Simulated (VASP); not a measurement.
# From an unnamed-code input to VASP: Ga$_{2}$SbP (distorted ordered alloy on zincblende lattice)

Unnamed-code input

```yaml
crystal:
  lattice:
    - [2.1515, 0.9364, 6.7565]
    - [-2.0032, 1.0272, 6.6951]
    - [0.1528, -2.4588, 6.8131]
  atoms:
    - { symbol: P, position: [0.9971, 0.999, 0.0035] }
    - { symbol: Sb, position: [0.4927, 0.5064, 0.5082] }
    - { symbol: Ga, position: [0.6235, 0.6474, 0.6288] }
    - { symbol: Ga, position: [0.1154, 0.1052, 0.1279] }
kpoints:
  mp_grid: { grid: [6, 6, 6] }
hamiltonian:
  xc: pbe
scf:
  occupations: { method: fermi_dirac, width: 0.02 }
  n_extra_bands: 5
output:
  forces: true
  stress: true
  eigenvalues: true
```

Which VASP files do the same job?



INCAR

```
LCHARG = .FALSE.
SIGMA = 0.02
LREAL = .FALSE.
NELM = 120
LASPH = .TRUE.
ISIF = 2
IBRION = -1
NBANDS = 26
NSW = 0
ENCUT = 520
EDIFF = 1E-7
ISMEAR = -1
LWAVE = .FALSE.
PREC = Accurate
GGA = PE
```

KPOINTS

```
KPOINTS created by Atomic Simulation Environment
0
Gamma
6 6 6
0 0 0
```

POSCAR

```
P  Sb Ga
 1.0000000000000000
     2.1515000000000000    0.9364000000000000    6.7565000000000000
    -2.0032000000000001    1.0271999999999999    6.6951000000000001
     0.1528000000000000   -2.4588000000000001    6.8131000000000004
 P   Sb  Ga
   1   1   2
Cartesian
  0.1445986499999999  1.9512514399999998 13.4491569000000002
  0.1232765300000001 -0.2680238000000001 10.1817436099999998
  0.1406692100000001 -0.2972387600000001 12.8311627700000006
  0.0570895800000000 -0.0983585200000001  2.3554201100000003
```

VASP ran with the recommended PBE PAW datasets (36 valence electrons in the cell). Other inputs would serve too.

```tsv
	unnamed code	VASP
gap between bands v and c on the k mesh	-0.08 eV (bands overlap: a metal)	-0.09 eV (bands overlap: a metal)
least direct gap on the k mesh	0.12 eV	0.11 eV
pressure	3.5 GPa	3.6 GPa
largest force	0.71 eV/Å	0.70 eV/Å
```

Each program uses its own PAW datasets. VASP's cell holds 36 valence electrons and the unnamed code's 46. The unnamed code's stress includes a Pulay correction; VASP's doesn't.

The PBE single point behind this (4 atoms in its input) took 12 min on one MPI rank of Intel Xeon Platinum 8488C. The command was `mpirun -np 1 vasp_std`. The host was shared with other jobs, which can slow a run.
